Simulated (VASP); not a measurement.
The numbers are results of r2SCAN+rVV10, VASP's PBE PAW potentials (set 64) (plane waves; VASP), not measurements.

Input for VASP

**POSCAR**
```
Cd
1.0
  1.4900000000  -2.5807560000   0.0000000000
  1.4900000000   2.5807560000   0.0000000000
  0.0000000000   0.0000000000   5.6200000000
Cd
2
Direct
  0.3333330000   0.6666670000   0.2500000000
  0.6666670000   0.3333330000   0.7500000000
```

**INCAR**
```
EDIFFG = -0.01   # ionic stop
LMIXTAU = T
LASPH = T
ISMEAR = 1   # Methfessel-Paxton
LUSE_VDW = T
LCHARG = F
BPARAM = 11.95
ENCUT = 520
SIGMA = 0.1
NSW = 60
LWAVE = F
NELM = 100   # most electronic steps
PREC = Accurate
ISIF = 3   # ions, shape and volume
IBRION = 2   # conjugate gradients
SYSTEM = Cd
CPARAM = 0.0093
ALGO = Normal
LREAL = F   # projection in real space or not
EDIFF = 1E-6   # SCF stop (eV)
LMAXMIX = 4   # l cut-off of mixed one-centre charges
METAGGA = R2SCAN
```

**KPOINTS**
```
Automatic
0
gamma
13 13 6
0 0 0
```

POTCAR, in this order: Cd (PBE.64 set). Program: vasp_std.

Output of the run:

**OUTCAR**
```
 ion  position               nearest neighbor table
   1  0.333  0.667  0.250-   2 3.29   2 3.29   2 3.29   2 3.29   2 3.29   2 3.29
   2  0.667  0.333  0.750-   1 3.29   1 3.29   1 3.29   1 3.29   1 3.29   1 3.29
  LATTYP: Found a hexagonal cell.
 ALAT       =     2.9800002570
 C/A-ratio  =     1.8859058776
 Subroutine PRICEL returns:
 Original cell was already a primitive cell.
 Subroutine GETGRP returns: Found 24 space group operations
The static configuration has the point symmetry D_3d.
 The point group associated with its full space group is D_6h.
The dynamic configuration has the point symmetry D_3d.
 Subroutine INISYM returns: Found 24 space group operations
 Subroutine IBZKPT returns following result:
 Found     84 irreducible k-points:

 Following reciprocal coordinates:
            Coordinates               Weight
  0.000000  0.000000  0.000000      1.000000
  0.076923 -0.000000  0.000000      6.000000
  0.153846  0.000000  0.000000      6.000000
  0.230769  0.000000  0.000000      6.000000
  0.307692  0.000000  0.000000      6.000000
  0.384615 -0.000000  0.000000      6.000000
  0.461538 -0.000000  0.000000      6.000000
  0.076923  0.076923  0.000000      6.000000
  0.153846  0.076923  0.000000     12.000000
  0.230769  0.076923  0.000000     12.000000
  0.307692  0.076923  0.000000     12.000000
  0.384615  0.076923  0.000000     12.000000
  0.461538  0.076923  0.000000      6.000000
  0.153846  0.153846  0.000000      6.000000
  0.230769  0.153846  0.000000     12.000000
  0.307692  0.153846  0.000000     12.000000
  0.384615  0.153846  0.000000     12.000000
  0.230769  0.230769  0.000000      6.000000
  0.307692  0.230769  0.000000     12.000000
  0.384615  0.230769  0.000000      6.000000
  0.307692  0.307692  0.000000      6.000000
  0.000000  0.000000  0.166667      2.000000
...
```

### OSZICAR
```
       N       E                     dE             d eps       ncg     rms          rms(c)
DAV:   1     0.126837930882E+03    0.12684E+03   -0.13772E+04  2696   0.155E+03
DAV:   2    -0.430126048851E+02   -0.16985E+03   -0.16629E+03  2736   0.379E+02
DAV:   3    -0.466570637643E+02   -0.36445E+01   -0.36402E+01  3320   0.671E+01
DAV:   4    -0.466621089357E+02   -0.50452E-02   -0.50450E-02  3160   0.219E+00
DAV:   5    -0.466621262086E+02   -0.17273E-04   -0.17273E-04  3240   0.118E-01    0.493E+00
DAV:   6    -0.411515921180E+02    0.55105E+01   -0.49019E+00  2704   0.330E+01    0.639E+00
DAV:   7    -0.398981982624E+02    0.12534E+01   -0.16784E-01  2784   0.637E+00    0.469E+00
DAV:   8    -0.404815908367E+02   -0.58339E+00   -0.26981E-01  2712   0.635E+00    0.574E-01
DAV:   9    -0.391274227677E+02    0.13542E+01   -0.23959E-01  2720   0.531E+00    0.454E-01
DAV:  10    -0.394286630195E+02   -0.30124E+00   -0.97837E-02  2832   0.257E+00    0.231E-01
DAV:  11    -0.394337249369E+02   -0.50619E-02   -0.14630E-03  3224   0.369E-01    0.140E-01
DAV:  12    -0.394169621566E+02    0.16763E-01   -0.64847E-03  2936   0.654E-01    0.446E-01
DAV:  13    -0.394704550149E+02   -0.53493E-01   -0.30908E-02  2752   0.151E+00    0.227E-01
DAV:  14    -0.394706456052E+02   -0.19059E-03   -0.58649E-04  3088   0.249E-01    0.112E-01
DAV:  15    -0.394707048425E+02   -0.59237E-04   -0.18073E-05  3224   0.352E-02    0.128E-01
DAV:  16    -0.394708594655E+02   -0.15462E-03   -0.36178E-04  2936   0.183E-01    0.865E-02
DAV:  17    -0.394708466136E+02    0.12852E-04   -0.16933E-04  2936   0.942E-02    0.337E-02
DAV:  18    -0.394708369411E+02    0.96725E-05   -0.36335E-06  2480   0.180E-02    0.265E-02
DAV:  19    -0.394708356244E+02    0.13168E-05   -0.54398E-07  1696   0.967E-03    0.174E-02
DAV:  20    -0.394708817199E+02   -0.46095E-04   -0.60544E-05  2800   0.512E-02    0.475E-03
DAV:  21    -0.394708812065E+02    0.51340E-06   -0.73815E-07  2240   0.770E-03
   1 F= -.39470881E+02 E0= -.39470846E+02  d E =-.394709E+02
       N       E                     dE             d eps       ncg     rms          rms(c)
DAV:   1    -0.395097249032E+02   -0.38843E-01   -0.81395E-01  2688   0.118E+01    0.141E+00
DAV:   2    -0.394739915300E+02    0.35733E-01   -0.97844E-02  2768   0.443E+00    0.429E-01
DAV:   3    -0.394721313332E+02    0.18602E-02   -0.65543E-03  2912   0.871E-01    0.347E-01
DAV:   4    -0.394677766328E+02    0.43547E-02   -0.14293E-02  2808   0.844E-01    0.917E-02
DAV:   5    -0.394720318078E+02   -0.42552E-02   -0.44078E-03  2760   0.483E-01    0.316E-02
DAV:   6    -0.394720994543E+02   -0.67646E-04   -0.31954E-04  3024   0.128E-01    0.125E-02
DAV:   7    -0.394721245448E+02   -0.25091E-04   -0.69567E-05  2792   0.694E-02    0.417E-03
DAV:   8    -0.394721082974E+02    0.16247E-04   -0.16249E-05  2808   0.492E-02    0.303E-03
DAV:   9    -0.394721267402E+02   -0.18443E-04   -0.58650E-06  2696   0.317E-02    0.724E-04
DAV:  10    -0.394721255499E+02    0.11903E-05   -0.13090E-07  1520   0.446E-03    0.542E-04
DAV:  11    -0.394721258374E+02   -0.28753E-06   -0.61478E-09  1416   0.896E-04
   2 F= -.39472126E+02 E0= -.39472162E+02  d E =-.124463E-02
       N       E                     dE             d eps       ncg     rms          rms(c)
DAV:   1    -0.394735377968E+02   -0.14122E-02   -0.29882E-02  2688   0.227E+00    0.274E-01
DAV:   2    -0.394722266986E+02    0.13111E-02   -0.35126E-03  2768   0.838E-01    0.848E-02
DAV:   3    -0.394721653448E+02    0.61354E-04   -0.24246E-04  2912   0.169E-01    0.692E-02
DAV:   4    -0.394720049054E+02    0.16044E-03   -0.50432E-04  2824   0.159E-01    0.180E-02
DAV:   5    -0.394721649083E+02   -0.16000E-03   -0.15064E-04  2784   0.899E-02    0.617E-03
DAV:   6    -0.394721661711E+02   -0.12628E-05   -0.11289E-05  3008   0.245E-02    0.225E-03
DAV:   7    -0.394721687002E+02   -0.25290E-05   -0.20032E-06  2104   0.125E-02    0.897E-04
DAV:   8    -0.394721662879E+02    0.24122E-05   -0.41067E-07  1456   0.780E-03    0.687E-04
DAV:   9    -0.394721683234E+02   -0.20354E-05   -0.19765E-07  1392   0.556E-03    0.161E-04
DAV:  10    -0.394721680825E+02    0.24086E-06   -0.94399E-09  1344   0.911E-04
   3 F= -.39472168E+02 E0= -.39472217E+02  d E =-.128688E-02
       N       E                     dE             d eps       ncg     rms          rms(c)
DAV:   1    -0.394770533273E+02   -0.48850E-02   -0.22829E-01  2824   0.448E+00    0.346E-01
DAV:   2    -0.394732779709E+02    0.37754E-02   -0.31641E-03  2864   0.658E-01    0.195E-01
DAV:   3    -0.394724081626E+02    0.86981E-03   -0.17384E-03  2792   0.493E-01    0.569E-02
DAV:   4    -0.394725719977E+02   -0.16384E-03   -0.87557E-04  2800   0.304E-01    0.378E-02
DAV:   5    -0.394725584103E+02    0.13587E-04   -0.55445E-04  2704   0.202E-01    0.286E-02
DAV:   6    -0.394726634813E+02   -0.10507E-03   -0.21796E-04  2736   0.110E-01    0.597E-03
DAV:   7    -0.394726641263E+02   -0.64501E-06   -0.15632E-05  2760   0.271E-02    0.165E-03
DAV:   8    -0.394726656242E+02   -0.14979E-05   -0.51204E-07  1480   0.853E-03    0.793E-04
DAV:   9    -0.394726653607E+02    0.26345E-06   -0.20019E-07  1456   0.417E-03
   4 F= -.39472665E+02 E0= -.39472759E+02  d E =-.497278E-03
       N       E                     dE             d eps       ncg     rms          rms(c)
DAV:   1    -0.394739807704E+02   -0.13151E-02   -0.63215E-02  2832   0.236E+00    0.183E-01
DAV:   2    -0.394729331460E+02    0.10476E-02   -0.89340E-04  2864   0.351E-01    0.103E-01
DAV:   3    -0.394726955589E+02    0.23759E-03   -0.47604E-04  2792   0.258E-01    0.301E-02
DAV:   4    -0.394727387098E+02   -0.43151E-04   -0.24392E-04  2776   0.159E-01    0.199E-02
DAV:   5    -0.394727346705E+02    0.40393E-05   -0.15734E-04  2720   0.107E-01    0.150E-02
DAV:   6    -0.394727649051E+02   -0.30235E-04   -0.60074E-05  2736   0.573E-02    0.314E-03
DAV:   7    -0.394727646333E+02    0.27180E-06   -0.42645E-06  2296   0.140E-02
   5 F= -.39472765E+02 E0= -.39472839E+02  d E =-.596551E-03
       N       E                     dE             d eps       ncg     rms          rms(c)
DAV:   1    -0.394727725614E+02   -0.76564E-05   -0.27437E-03  2832   0.491E-01    0.382E-02
DAV:   2    -0.394727272133E+02    0.45348E-04   -0.38908E-05  2848   0.731E-02    0.214E-02
DAV:   3    -0.394727193558E+02    0.78575E-05   -0.19717E-05  2800   0.530E-02    0.624E-03
DAV:   4    -0.394727184697E+02    0.88613E-06   -0.94739E-06  2800   0.318E-02
   6 F= -.39472718E+02 E0= -.39472799E+02  d E =-.550387E-03
```

File OUTCAR:
```
------------------------ aborting loop because EDIFF is reached ----------------------------------------
  FORCE on cell =-STRESS in cart. coord.  units (eV):
  Direction    XX          YY          ZZ          XY          YZ          ZX
  --------------------------------------------------------------------------------------
  Total        0.0113626      0.0113626      0.0141352      0.0000000      0.0000000      0.0000000
  in kB        0.4270139      0.4270140      0.5312093      0.0000000      0.0000000      0.0000000
  external PRESSURE =       0.4617458 kB  Pullay stress =       0.0000000 kB
  volume of cell :       42.63
      direct lattice vectors                 reciprocal lattice vectors
     1.489656421 -2.580160904 -0.000000000     0.335647867 -0.193786364 -0.000000000
     1.489656421  2.580160904 -0.000000000     0.335647867  0.193786364  0.000000000
     0.000000000 -0.000000000  5.546063768     0.000000000  0.000000000  0.180308060
 POSITION                                       TOTAL-FORCE (eV/Angst)
 -----------------------------------------------------------------------------------
      1.48966      0.86006      1.38652        -0.000000     -0.000000      0.000000
      1.48966     -0.86006      4.15955         0.000000      0.000000      0.000000
 -----------------------------------------------------------------------------------
    total drift:                               -0.000000      0.000191      0.000002
  FREE ENERGIE OF THE ION-ELECTRON SYSTEM (eV)
  ---------------------------------------------------
  free  energy   TOTEN  =       -39.4727184697 eV

  energy  without entropy=      -39.4729606718  energy(sigma->0) =      -39.47279920

 reached required accuracy - stopping structural energy minimisation
```
(Selected blocks of OUTCAR.)

### CONTCAR
```
Cd
   1.00000000000000
     1.4896564214740942   -2.5801609043152416   -0.0000000000000000
     1.4896564214740942    2.5801609043152416   -0.0000000000000000
     0.0000000000000000   -0.0000000000000000    5.5460637683947906
  Cd
     2
Direct
     0.3333330000000032    0.6666669999999968    0.2500000000000000
     0.6666669999999968    0.3333330000000032    0.7500000000000000
```

**OUTCAR**
```
 val. band max:        2.9607561857   @ k =   0.3846   0.0769   0.0000

 cond. band min:       3.0741688197   @ k =   0.3077   0.0000   0.0000


 Fermi energy:         3.0608991006

 k-point     1 :       0.0000    0.0000    0.0000
  band No.  band energies     occupation
      1      -7.3867      2.00000
      2      -7.0748      2.00000
      3      -6.6904      2.00000
      4      -6.6904      2.00000
      5      -6.6324      2.00000
      6      -6.6324      2.00000
      7      -6.3158      2.00000
      8      -6.1767      2.00000
      9      -6.1766      2.00000
     10      -5.8965      2.00000
     11      -5.8965      2.00000
     12      -0.1294      2.00000
     13      -0.0084      2.00000
     14      14.4560      0.00000
     15      18.0369      0.00000
     16      18.5846      0.00000

 k-point     2 :       0.0769   -0.0000    0.0000
  band No.  band energies     occupation
      1      -7.3240      2.00000
      2      -7.0168      2.00000
      3      -6.7138      2.00000
      4      -6.6550      2.00000
      5      -6.6339      2.00000
      6      -6.5781      2.00000
      7      -6.2230      2.00000
      8      -6.1971      2.00000
      9      -6.1828      2.00000
     10      -5.9779      2.00000
     11      -5.8948      2.00000
     12       0.0811      2.00000
     13       0.1137      2.00000
     14      14.6610      0.00000
     15      16.0331      0.00000
     16      17.3704      0.00000

 k-point     3 :       0.1538    0.0000    0.0000
  band No.  band energies     occupation
      1      -7.1978      2.00000
      2      -6.9240      2.00000
      3      -6.7827      2.00000
      4      -6.6505      2.00000
      5      -6.4743      2.00000
      6      -6.4250      2.00000
      7      -6.3736      2.00000
      8      -6.2500      2.00000
      9      -6.1534      2.00000
     10      -5.8934      2.00000
     11      -5.7217      2.00000
     12       0.3683      2.00000
     13       0.7928      2.00000
...
```

The compound is Cd in the hcp structure. This run relaxes it. Symmetry was kept, so distortions that lower it aren't found.
